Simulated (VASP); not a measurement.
Computed with HSE06 screened hybrid, VASP's PBE PAW potentials (set 64) (plane waves; VASP).

VASP input:

File POSCAR:
```
BiGa32As31
11.522210
  1.0000000366   0.0000000000   0.0000000000
  0.0000000000   1.0000000366   0.0000000000
  0.0000000000   0.0000000000   1.0000000366
Ga As Bi
32 31 1
direct
  0.4999245001   0.9987739588   0.9990700798
  0.7498378588   0.2499362153   0.9994148796
  0.7499488438   0.9992305108   0.2498937401
  0.9998719737   0.0001191052   0.0000582416
  0.2489826521   0.2500561288   0.9990921911
  0.4998972856   0.4997361263   0.9995532960
  0.7501005549   0.7512685868   0.9988488919
  0.2484425379   0.9983986260   0.2495979241
  0.4917259159   0.2412479753   0.2431806598
  0.7583520591   0.5083154591   0.2416110465
  0.4999771878   0.9988525019   0.5002197391
  0.7593764691   0.2409636005   0.5095476349
  0.7503442932   0.9983730354   0.7515901943
  0.0012168457   0.5001239586   0.9989427721
  0.2500934312   0.7498793659   0.0000814387
  0.0007756559   0.2499813870   0.2500069012
  0.2494480526   0.4998934535   0.2499170614
  0.4999964299   0.7505172658   0.2501947787
  0.0013001098   0.9984965380   0.5001479490
  0.2488254539   0.2498310904   0.5000708236
  0.4905498628   0.5087343150   0.5102424104
  0.7499811801   0.7507736104   0.4998959498
  0.2501082474   0.0000671417   0.7499044778
  0.4999909619   0.2497234549   0.7511721451
  0.7500344938   0.5001017990   0.7511684148
  0.0013660038   0.7512836336   0.2498333742
  0.0009504459   0.5001223001   0.4999082099
  0.2487117894   0.7512596782   0.4999799025
  0.0015859082   0.2497016649   0.7518441882
  0.2482225436   0.5004411213   0.7517988845
  0.4996951989   0.7515320459   0.7517752956
  0.9998998667   0.7499633538   0.7498197957
  0.6250008499   0.1225569881   0.1227524325
  0.8775588250   0.3747457638   0.1223997082
  0.8778324999   0.1221252776   0.3748792743
  0.1249739886   0.1248584712   0.1247382829
  0.3729459350   0.3748039396   0.1231054491
  0.6247759890   0.6275283472   0.1223963071
  0.8752076980   0.8749838618   0.1248274981
  0.3717872596   0.1216291355   0.3756012047
  0.8776673830   0.6276445121   0.3750793020
  0.6248897714   0.1219070479   0.6280707610
  0.8782978436   0.3753554114   0.6283097288
  0.8750962795   0.1247821209   0.8751461571
  0.1250891909   0.6251443731   0.1248556921
  0.3748605583   0.8748098029   0.1248692328
  0.1250232403   0.3750150945   0.3748978175
  0.3723507013   0.6274833250   0.3750653447
  0.6250002997   0.8749516098   0.3749370123
  0.1248478289   0.1247000325   0.6253203024
  0.3715089290   0.3743856834   0.6285653824
  0.6251747500   0.6280373073   0.6282033037
  0.8751449364   0.8748912706   0.6251650390
  0.3747334979   0.1246883971   0.8752472526
  0.6249681335   0.3749673167   0.8751382125
  0.8752573972   0.6252688207   0.8751156602
  0.1249674640   0.8749065746   0.3749767631
  0.1249878431   0.6252792298   0.6251411949
  0.3747574081   0.8748279274   0.6253026562
  0.1250249557   0.3749775993   0.8754337130
  0.3748261352   0.6250847107   0.8752185738
  0.6250039529   0.8750515316   0.8753171696
  0.1249932742   0.8749814149   0.8749826072
  0.6251255670   0.3750770930   0.3768396726
```

**INCAR**
```
MAGMOM = 64*0.0156
NELECT = 257.0
EDIFF = 1E-5   # SCF stop (eV)
LASPH = .TRUE.
LREAL = Auto
NELM = 50
ENCUT = 400
ALGO = Normal   # blocked Davidson
ISIF = 0
HFSCREEN = 0.2
NELMIN = 4
LMAXMIX = 4
PREC = Normal
SYSTEM = BiGa32As31
ISMEAR = 0   # Gaussian
SIGMA = 0.05
PRECFOCK = Fast
ISPIN = 2   # spin-polarised
LCHARG = .FALSE.
LORBIT = 10
GGA = PE   # PBE
AEXX = 0.25
ISYM = 0
NUPDOWN = 1
LWAVE = .FALSE.
LHFCALC = .TRUE.
```

**KPOINTS**
```
Automatic mesh
0
Gamma
1 1 1
0 0 0
```

POTCAR, in this order: Ga As Bi (PBE.64 set). Program: vasp_gam. Read from the step before: WAVECAR.

The resulting files:

### OUTCAR
```
 ion  position               nearest neighbor table
   1  0.500  0.999  0.999-  33 2.48  62 2.48  46 2.49  54 2.49
   2  0.750  0.250  0.999-  55 2.49  44 2.49  34 2.50  33 2.50
   3  0.750  0.999  0.250-  49 2.49  39 2.49  33 2.50  35 2.50
   4  1.000  0.000  0.000-  44 2.49  36 2.49  39 2.49  63 2.50
   5  0.249  0.250  0.999-  60 2.48  37 2.48  36 2.49  54 2.49
   6  0.500  0.500  1.000-  55 2.49  61 2.49  37 2.50  38 2.50
   7  0.750  0.751  0.999-  62 2.48  38 2.48  39 2.49  56 2.49
   8  0.248  0.998  0.250-  57 2.48  40 2.48  46 2.49  36 2.49
   9  0.492  0.241  0.243-  40 2.48  33 2.48  37 2.48  64 2.67
  10  0.758  0.508  0.242-  34 2.48  38 2.48  41 2.48  64 2.67
  11  0.500  0.999  0.500-  49 2.49  59 2.49  40 2.50  42 2.50
  12  0.759  0.241  0.510-  35 2.48  43 2.48  42 2.48  64 2.67
  13  0.750  0.998  0.752-  62 2.48  42 2.48  53 2.49  44 2.49
  14  0.001  0.500  0.999-  60 2.48  34 2.48  45 2.49  56 2.49
  15  0.250  0.750  0.000-  61 2.49  46 2.49  45 2.49  63 2.50
  16  0.001  0.250  0.250-  47 2.49  36 2.49  34 2.50  35 2.50
  17  0.249  0.500  0.250-  47 2.49  45 2.49  37 2.50  48 2.50
  18  0.500  0.751  0.250-  49 2.49  46 2.49  48 2.50  38 2.50
  19  0.001  0.998  0.500-  35 2.48  57 2.48  53 2.49  50 2.49
  20  0.249  0.250  0.500-  47 2.49  50 2.49  40 2.50  51 2.50
  21  0.491  0.509  0.510-  51 2.48  52 2.48  48 2.48  64 2.67
  22  0.750  0.751  0.500-  49 2.49  53 2.49  41 2.50  52 2.50
  23  0.250  0.000  0.750-  50 2.49  59 2.49  54 2.49  63 2.50
  24  0.500  0.250  0.751-  55 2.49  54 2.49  51 2.50  42 2.50
...
```

**OSZICAR**
```
       N       E                     dE             d eps       ncg     rms          rms(c)
DAV:   1    -0.307009721214E+03   -0.30701E+03   -0.22306E+01   644   0.126E+01    0.138E+01
DAV:   2    -0.307148375766E+03   -0.13865E+00   -0.59481E-01   758   0.115E+00    0.917E+00
DAV:   3    -0.307094144251E+03    0.54232E-01   -0.32566E-02   752   0.315E-01    0.533E+00
DAV:   4    -0.307073684419E+03    0.20460E-01   -0.14509E-02   744   0.198E-01    0.301E+00
DAV:   5    -0.307067227944E+03    0.64565E-02   -0.44148E-03   752   0.106E-01    0.169E+00
DAV:   6    -0.307064996928E+03    0.22310E-02   -0.99466E-04   750   0.562E-02    0.937E-01
DAV:   7    -0.307064218387E+03    0.77854E-03   -0.29958E-04   734   0.333E-02    0.515E-01
DAV:   8    -0.307063968374E+03    0.25001E-03   -0.11184E-04   758   0.208E-02    0.280E-01
DAV:   9    -0.307063896596E+03    0.71778E-04   -0.37662E-05   574   0.125E-02    0.151E-01
DAV:  10    -0.307063880247E+03    0.16349E-04   -0.13292E-05   422   0.790E-03    0.821E-02
DAV:  11    -0.307063879430E+03    0.81693E-06   -0.55524E-06   408   0.485E-03
   1 F= -.30706388E+03 E0= -.30706388E+03  d E =-.198456E-11  mag=     1.0000
```

File OUTCAR:
```
------------------------ aborting loop because EDIFF is reached ----------------------------------------
  volume of cell :     1529.70
      direct lattice vectors                 reciprocal lattice vectors
    11.522210421  0.000000000  0.000000000     0.086788903  0.000000000  0.000000000
     0.000000000 11.522210421  0.000000000     0.000000000  0.086788903  0.000000000
     0.000000000  0.000000000 11.522210421     0.000000000  0.000000000  0.086788903
  FREE ENERGIE OF THE ION-ELECTRON SYSTEM (eV)
  ---------------------------------------------------
  free  energy   TOTEN  =      -307.0638794300 eV

  energy  without entropy=     -307.0638794300  energy(sigma->0) =     -307.06387943

  exchange ACFDT corr.  =         0.00000000  see jH, gK, PRB 81, 115126

 total charge

# of ion       s       p       d       tot
------------------------------------------
    1        1.095   1.201   0.140   2.436
    2        1.099   1.180   0.136   2.416
    3        1.099   1.180   0.136   2.415
    4        1.098   1.187   0.137   2.422
    5        1.095   1.200   0.140   2.435
    6        1.099   1.180   0.136   2.415
    7        1.095   1.201   0.140   2.436
    8        1.095   1.201   0.140   2.437
    9        1.107   1.215   0.131   2.453
   10        1.107   1.214   0.131   2.453
   11        1.099   1.180   0.136   2.415
   12        1.107   1.215   0.131   2.453
   13        1.095   1.202   0.140   2.438
   14        1.095   1.201   0.140   2.436
   15        1.098   1.188   0.137   2.423
   16        1.099   1.180   0.136   2.415
   17        1.099   1.180   0.136   2.415
   18        1.099   1.180   0.136   2.415
   19        1.095   1.201   0.140   2.437
   20        1.099   1.180   0.136   2.415
   21        1.107   1.214   0.131   2.452
   22        1.099   1.180   0.136   2.415
   23        1.098   1.187   0.137   2.422
   24        1.099   1.180   0.136   2.415
   25        1.099   1.180   0.136   2.415
   26        1.095   1.201   0.140   2.437
   27        1.099   1.180   0.136   2.415
   28        1.095   1.202   0.140   2.437
   29        1.095   1.202   0.140   2.438
   30        1.095   1.202   0.140   2.438
   31        1.095   1.202   0.140   2.437
   32        1.098   1.188   0.137   2.423
   33        1.220   1.627   0.026   2.874
   34        1.220   1.628   0.026   2.874
   35        1.220   1.627   0.026   2.873
   36        1.220   1.625   0.026   2.871
   37        1.220   1.627   0.026   2.873
   38        1.220   1.628   0.026   2.874
   39        1.220   1.625   0.026   2.871
   40        1.220   1.628   0.026   2.874
   41        1.220   1.627   0.026   2.873
   42        1.220   1.627   0.026   2.873
   43        1.220   1.627   0.026   2.873
   44        1.220   1.626   0.026   2.871
   45        1.220   1.625   0.026   2.871
   46        1.220   1.625   0.026   2.871
   47        1.222   1.625   0.026   2.873
   48        1.220   1.627   0.026   2.874
   49        1.222   1.625   0.026   2.873
   50        1.220   1.625   0.026   2.871
   51        1.220   1.627   0.026   2.873
   52        1.220   1.627   0.026   2.873
   53        1.220   1.626   0.026   2.871
   54        1.220   1.625   0.026   2.871
   55        1.222   1.625   0.026   2.873
   56        1.220   1.625   0.026   2.871
   57        1.215   1.642   0.027   2.884
   58        1.220   1.626   0.026   2.871
   59        1.220   1.626   0.026   2.871
   60        1.215   1.642   0.027   2.884
   61        1.220   1.625   0.026   2.871
   62        1.215   1.642   0.027   2.884
   63        1.222   1.621   0.025   2.868
   64        1.708   2.529   0.078   4.314
--------------------------------------------------
tot         74.673  91.168   5.270 171.110

 magnetization (x)

# of ion       s       p       d       tot
------------------------------------------
    1        0.013   0.001  -0.000   0.014
    2        0.021   0.001  -0.000   0.021
    3        0.021   0.001  -0.000   0.021
    4        0.018   0.001  -0.000   0.019
    5        0.013   0.001  -0.000   0.013
    6        0.021   0.001  -0.000   0.021
    7        0.013   0.001  -0.000   0.013
    8        0.013   0.001  -0.000   0.014
    9        0.013   0.001  -0.000   0.014
   10        0.013   0.001  -0.000   0.014
   11        0.021   0.001  -0.000   0.021
   12        0.013   0.001  -0.000   0.014
   13        0.013   0.001  -0.000   0.014
   14        0.013   0.001  -0.000   0.014
   15        0.018   0.001  -0.000   0.019
   16        0.021   0.001  -0.000   0.021
   17        0.021   0.001  -0.000   0.021
   18        0.021   0.001  -0.000   0.021
   19        0.013   0.001  -0.000   0.014
   20        0.021   0.001  -0.000   0.021
   21        0.013   0.001  -0.000   0.014
...
```
(Selected blocks of OUTCAR.)

OUTCAR:
```
 val. band max:        2.7857735444   @ k =   0.0000   0.0000   0.0000

 cond. band min:       3.0076634302   @ k =   0.0000   0.0000   0.0000


 Fermi energy:         3.0509754328

 spin component 1

 k-point     1 :       0.0000    0.0000    0.0000
  band No.  band energies     occupation
      1     -11.5995      1.00000
      2     -10.7264      1.00000
      3     -10.7258      1.00000
      4     -10.6993      1.00000
      5     -10.6980      1.00000
      6     -10.6970      1.00000
      7     -10.6260      1.00000
      8     -10.0500      1.00000
      9     -10.0493      1.00000
     10     -10.0307      1.00000
     11     -10.0296      1.00000
     12     -10.0286      1.00000
     13     -10.0172      1.00000
     14     -10.0171      1.00000
     15     -10.0162      1.00000
     16      -9.9956      1.00000
     17      -9.9939      1.00000
     18      -9.9924      1.00000
     19      -9.9597      1.00000
     20      -9.9116      1.00000
     21      -9.9112      1.00000
     22      -9.9106      1.00000
     23      -9.7975      1.00000
     24      -9.1692      1.00000
     25      -9.1687      1.00000
     26      -9.1675      1.00000
     27      -9.1483      1.00000
     28      -9.1478      1.00000
     29      -9.1310      1.00000
     30      -9.1302      1.00000
     31      -9.1294      1.00000
     32      -8.9374      1.00000
     33      -5.2018      1.00000
     34      -5.2015      1.00000
     35      -5.2009      1.00000
     36      -5.0217      1.00000
     37      -5.0205      1.00000
     38      -5.0201      1.00000
     39      -4.9993      1.00000
     40      -4.9936      1.00000
     41      -4.9924      1.00000
     42      -4.9917      1.00000
     43      -4.9159      1.00000
     44      -4.9140      1.00000
     45      -4.9125      1.00000
     46      -4.0105      1.00000
     47      -4.0090      1.00000
     48      -4.0080      1.00000
     49      -3.9867      1.00000
...
```

The cell is charged, with a uniform compensating background. The supercell is sampled at Γ alone, which is coarse: total energies, pressure and levels can be off, energies of defects by several tenths of an eV. Unless said otherwise, spin-orbit coupling is left out, though it shifts the bands of the heavy elements here.

The cell is a supercell with a defect, built from GaAs (zinc blende): Bi_As, charge -1. Bi has as many valence electrons as As, so the extra electron isn't bound to the defect: it sits in the conduction band, its moment spread over the whole cell. The "val. band max" printed above is this electron's level, not the top of the host's valence band, and its distance to the "cond. band min" isn't the band gap. The cell's shape comes from a PBE relaxation.
